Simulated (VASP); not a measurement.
**KP2Rh2: single point with PBE**

The system is KP2Rh2, a slab with vacuum.

```
K Rh P
1.0
     6.99891    0.00000    0.00000
     1.06173    3.72496    0.00000
     0.00000    0.00000   13.22888
K Rh P
1 2 2
Direct
  0.97951 0.00198 0.13500
  0.43643 0.79431 0.06650
  0.39257 0.32314 0.20897
  0.30868 0.35668 0.01957
  0.51945 0.74978 0.23789
```

The cell was built by a generator and needn't be a form met in nature.

```
Program                : VASP 6.6.1
Task                   : single point
Functional             : PBE
Potentials or basis    : VASP PAW PBE potentials, release 64 (K_sv, Rh_pv, P)
Cutoff                 : 520 eV
k mesh                 : 2 × 4 × 1
Occupations            : methfessel-paxton, width 0.15 eV
Spin                   : no spin polarisation
Dipole correction      : no
Further INCAR settings : ALGO = Normal; EDIFF = 1e-06; NBANDS = 32
```

```json
{
  "Largest force": "1.817 eV/Å",
  "Band gap on the k mesh": "none (metal or under the smearing width)"
}
```

Forces on the atoms (eV/Å):
```
K   -0.590  0.226  0.103
Rh   0.552 -0.060  0.297
Rh  -1.152 -0.759 -1.182
P    0.342 -0.063  1.101
P    0.848  0.656 -0.319
```

Levels at points of the mesh, in eV from the Fermi level:
```csv
k point,band 22,band 23,band 24,band 25,band 26,band 27
"(0.00, 0.00, 0.00)",-1.17,-1.12,-0.50,0.39,1.65,2.07
"(0.50, 0.00, 0.00)",-1.18,-1.07,-0.81,0.27,1.70,2.70
"(0.00, 0.50, 0.00)",-1.72,-0.98,-0.87,0.18,0.41,1.05
"(0.50, 0.50, 0.00)",-1.73,-0.97,-0.89,0.18,0.40,1.05
```

Wall time 110 s on 1 thread of Intel(R) Xeon(R) Platinum 8488C (Sapphire Rapids), with other jobs on the host, peak memory 0.41 GiB.

Caveat: the k mesh is coarse (spacing up to 0.47 Å⁻¹), so the values aren't converged.
